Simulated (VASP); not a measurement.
Li2S (antifluorite) is relaxed at rising pressure, each step from the one before. Symmetry mostly holds the structure type, and other phases were not tried. The mesh follows the cell, and a change of mesh leaves a small step in the series.

Here is the system:

```cif
data_Li2S
_chemical_formula_sum 'Li2 S1'
_space_group_name_H-M_alt 'P 1'
_space_group_IT_number 1
_cell_length_a 4.03318
_cell_length_b 4.03318
_cell_length_c 4.03318
_cell_angle_alpha 60.000
_cell_angle_beta 60.000
_cell_angle_gamma 60.000
loop_
_space_group_symop_operation_xyz
  'x, y, z'
loop_
_atom_site_label
_atom_site_type_symbol
_atom_site_fract_x
_atom_site_fract_y
_atom_site_fract_z
_atom_site_occupancy
Li1 Li 0.25000 0.25000 0.25000 1
Li2 Li 0.75000 0.75000 0.75000 1
S1 S 0.00000 0.00000 0.00000 1
```

The numbers are results of PBE GGA, VASP's PBE PAW potentials (set 64) (plane waves; VASP), not measurements. Settings: 620 eV cut-off, 7×7×7 Γ-centred mesh, Gaussian smearing of 0.050 eV, potentials Li_sv S.

```tsv
P (GPa)	V (Å³/atom)	H − H(0) (eV/atom)	space group	k-mesh
0	15.46	0.000	Fm-3m	7×7×7
5	13.97	0.458	Fm-3m	7×7×7
10	12.96	0.879	Fm-3m	7×7×7
20	11.63	1.645	Fm-3m	7×7×7
30	10.74	2.344	Fm-3m	8×8×8
45	9.80	3.306	Fm-3m	8×8×8
```

Pressures at which the relaxation failed are left out.

The compound is Li2S in the antifluorite structure.
